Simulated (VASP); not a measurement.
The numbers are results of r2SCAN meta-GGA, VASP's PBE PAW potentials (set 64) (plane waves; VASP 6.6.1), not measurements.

Gaps are without spin-orbit coupling. LiNbO3 is held by symmetry in its high-temperature paraelectric structure, not the ferroelectric ground state (R3c). InGa3N4 is an ordered model cell of the InN-GaN alloy.

Task: Order these relaxed crystals by band gap, smallest first: InGa3N4, P3m1 (156); LiNbO3, R-3c (167); YN, Fm-3m (225); Na2Te, Fm-3m (225).

Result: YN, Fm-3m (225) (0.60 eV), InGa3N4, P3m1 (156) (1.05 eV), Na2Te, Fm-3m (225) (2.71 eV), LiNbO3, R-3c (167) (2.97 eV)
